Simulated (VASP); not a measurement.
Calculation: LDA (Ceperley-Alder, Perdew-Zunger), VASP's LDA PAW potentials (set 64) (plane waves; VASP 6.6.1).

VASP input:

### KPOINTS
```
Regular mesh
0
gamma
 5 7 7
```

INCAR:
```
# general
SYSTEM  = InAs
PREC    = Accurate
ENCUT   = 400   # plane-wave cut-off (eV)
LREAL   = .FALSE.   # projection in real space or not
LASPH   = .TRUE.

# electronic loop
EDIFF   = 1E-6
NELM    = 100   # most electronic steps
ALGO    = Normal
LMAXMIX = 4   # l cut-off of mixed one-centre charges

# smearing
ISMEAR  = 1
SIGMA   = 0.1

# ions
ISIF    = 2   # forces and stress, cell fixed

# output
LWAVE   = .TRUE.
LCHARG  = .FALSE.
LORBIT  = 11   # lm-projected
```

### KPOINTS_OPT
```
k-points along high-symmetry lines
15
Line-mode
Reciprocal
  0.000000   0.000000   0.000000 ! GAMMA
  0.500000   0.500000   0.000000 ! S

  0.000000   0.000000   0.000000 ! GAMMA
  0.000000   0.000000   0.500000 ! Z

  0.000000   0.000000   0.000000 ! GAMMA
  0.500000   0.000000   0.000000 ! X

  0.000000   0.000000   0.000000 ! GAMMA
  0.000000   0.500000   0.000000 ! Y

  0.000000   0.000000   0.000000 ! GAMMA
  0.500000   0.000000   0.500000 ! U

  0.000000   0.000000   0.000000 ! GAMMA
  0.000000   0.500000   0.500000 ! T

  0.500000   0.500000   0.000000 ! S
  0.500000   0.500000   0.500000 ! R

  0.000000   0.000000   0.500000 ! Z
  0.500000   0.500000   0.500000 ! R
```

**POSCAR**
```
InAs
1
    5.9567789856     0.0000000000     0.0000000000
    0.0000000000     4.2698146786     0.0000000000
    0.0000000000     0.0000000000     4.2889817748
In As
2 2
Direct
  0.0003970515   0.0000000000   0.0000000000
  0.5003970515   0.5000000000   0.5000000000
  0.2496029485   0.0000000000   0.5000000000
  0.7496029485   0.5000000000   0.0000000000
```

POTCAR, in this order: In_d As (LDA.64 set). Program: vasp_std.

Output of the run:

File OSZICAR:
```
       N       E                     dE             d eps       ncg     rms          rms(c)
DAV:   1     0.273608821940E+03    0.27361E+03   -0.14379E+04  2112   0.152E+03
DAV:   2     0.808013838002E+01   -0.26553E+03   -0.26104E+03  2202   0.379E+02
DAV:   3    -0.177331580018E+02   -0.25813E+02   -0.25482E+02  2596   0.139E+02
DAV:   4    -0.186398336991E+02   -0.90668E+00   -0.90567E+00  2414   0.294E+01
DAV:   5    -0.186889627659E+02   -0.49129E-01   -0.49125E-01  3368   0.580E+00    0.685E+00
DAV:   6    -0.181328804238E+02    0.55608E+00   -0.10897E+00  2892   0.154E+01    0.371E+00
DAV:   7    -0.180595603778E+02    0.73320E-01   -0.44632E-01  3282   0.470E+00    0.861E-01
DAV:   8    -0.180517091463E+02    0.78512E-02   -0.47176E-02  3222   0.283E+00    0.456E-01
DAV:   9    -0.180511638732E+02    0.54527E-03   -0.29024E-03  3232   0.715E-01    0.219E-01
DAV:  10    -0.180511545843E+02    0.92888E-05   -0.51385E-04  3276   0.282E-01    0.849E-02
DAV:  11    -0.180511458580E+02    0.87263E-05   -0.24904E-04  2854   0.244E-01    0.414E-02
DAV:  12    -0.180511419130E+02    0.39449E-05   -0.15787E-05  2242   0.354E-02    0.122E-02
DAV:  13    -0.180511418661E+02    0.46994E-07   -0.32496E-06  2096   0.109E-02
   1 F= -.18051142E+02 E0= -.18051139E+02  d E =-.740425E-05
       N       E                     dE             ncg
       N       E                     dE             ncg
       N       E                     dE             ncg
```

### OUTCAR
```
------------------------ aborting loop because EDIFF is reached ----------------------------------------
  FORCE on cell =-STRESS in cart. coord.  units (eV):
  Direction    XX          YY          ZZ          XY          YZ          ZX
  --------------------------------------------------------------------------------------
  Total        0.4227423      0.2243055     -0.0027462      0.0000000      0.0000000      0.0000000
  in kB        6.2088558      3.2943956     -0.0403340      0.0000000      0.0000000      0.0000000
  external PRESSURE =       3.1543058 kB  Pullay stress =       0.0000000 kB
  volume of cell :      109.09
      direct lattice vectors                 reciprocal lattice vectors
     5.956778986  0.000000000  0.000000000     0.167875962  0.000000000  0.000000000
     0.000000000  4.269814679  0.000000000     0.000000000  0.234202202  0.000000000
     0.000000000  0.000000000  4.288981775     0.000000000  0.000000000  0.233155572
  FREE ENERGIE OF THE ION-ELECTRON SYSTEM (eV)
  ---------------------------------------------------
  free  energy   TOTEN  =       -18.0511418661 eV

  energy  without entropy=      -18.0511344618  energy(sigma->0) =      -18.05113940

 total charge

# of ion       s       p       d       tot
------------------------------------------
    1        0.865   0.757   9.887  11.508
    2        0.865   0.757   9.887  11.508
    3        1.229   1.573   0.023   2.824
    4        1.229   1.573   0.023   2.824
--------------------------------------------------
tot          4.187   4.659  19.819  28.665
```
(Selected blocks of OUTCAR.)

The compound is InAs in the zinc blende structure. This is a bulk cell without vacuum that stands for a (110) film, with the third axis normal to the film. The nominal in-plane strain is -1 % along the first axis and 0 % along the second. The cell's axes show that these strains aren't counted from one exactly cubic lattice constant, so they are only approximate as strains of cubic InAs.
